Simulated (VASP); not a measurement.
Elastic constants (GPa) of a crystal from PBEsol GGA, VASP's PBE PAW potentials (set 64) (VASP):

```tsv
	xx	yy	zz	yz	xz	xy
xx	59.6	31.5	31.5	0.0	0.0	0.0
yy	31.5	59.6	31.5	0.0	0.0	0.0
zz	31.5	31.5	59.6	0.0	0.0	0.0
yz	0.0	0.0	0.0	18.4	0.0	0.0
xz	0.0	0.0	0.0	0.0	18.4	0.0
xy	0.0	0.0	0.0	0.0	0.0	18.4
```

The run used a Γ-centred 9×9×9 mesh and 0.1 eV smearing, without a convergence test; shear constants of metals and zero-gap crystals can be sensitive to both.

Question: Work out the Voigt, Reuss and Hill moduli, Young's modulus and Poisson's ratio.

Answer: All eigenvalues are positive (smallest 18.4 GPa), so the crystal is stable. K_V = (C11+C22+C33+2(C12+C13+C23))/9 = (178.8 + 2×94.5)/9 = 40.9 GPa; G_V = (178.8 − 94.5 + 3×55.2)/15 = 16.7 GPa. From the compliances, K_R = 40.9 GPa and G_R = 16.4 GPa. Hill: K = 40.9 GPa, G = 16.5 GPa, E = 9KG/(3K+G) = 43.7 GPa, ν = (3K−2G)/(2(3K+G)) = 0.322. K/G = 2.47, above Pugh's 1.75, which would suggest a ductile crystal; universal anisotropy A^U = 0.09.

Question: With a density of 5.64 g/cm³, what are the mean sound speeds?

Answer: v_l = √((K+4G/3)/ρ) = 3.34 km/s and v_t = √(G/ρ) = 1.71 km/s. The crystal is Sn (diamond), cubic.

The compound is Sn in the diamond structure, grey tin, stable below 13 °C. It was relaxed first. Real grey tin is brittle, and its measured shear constants are clearly higher than these, so the shear modulus, K/G and v_t above describe this calculation rather than the material.
